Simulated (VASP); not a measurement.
# Pd (space group P6_3/mmc): computed properties

Method: LDA (Ceperley-Alder, Perdew-Zunger), VASP's LDA PAW potentials (set 64) (plane waves; VASP 6.6.1).

```json
{
  "space_group": "P6_3/mmc (194)",
  "cell": "a = b = 2.6916 Å, c = 4.5229 Å, α = β = 90.00°, γ = 120.00°",
  "volume_per_atom": "14.19 Å^3/atom",
  "band gap (over mesh and band path)": "none (metal, semimetal or under 0.01 eV)",
  "hill_bulk_modulus": "226 GPa",
  "hill_shear_modulus": "47.7 GPa",
  "Poisson's ratio": "0.401",
  "band_gap_with_spin_orbit_coupling": "none (metallic)",
  "density": "12.45 g/cm³",
  "optical Γ-point spectrum": "75 (×2), 236 cm⁻¹",
  "C11": "304 GPa",
  "C12": "221 GPa",
  "C13": "164 GPa",
  "C33": "331 GPa",
  "C44": "39.5 GPa",
  "C66": "41.5 GPa"
}
```

```yaml
crystal:
  lattice:
    - [2.69165, 0.00000, 0.00000]
    - [-1.34582, 2.33103, 0.00000]
    - [0.00000, 0.00000, 4.52293]
  atoms:
    - { symbol: Pd, position: [0.66667, 0.33333, 0.75000] }
    - { symbol: Pd, position: [0.33333, 0.66667, 0.25000] }
```

Finite-difference elastic constants of metals are sensitive to mesh and smearing; shear constants can be off by tens of GPa.

The structure comes from a computed database's Pd entry (P6_3/mmc); how it stands against other phases isn't given here. It was relaxed first, which changed the volume by -9 %. Symmetry was kept, so distortions that lower it aren't found.
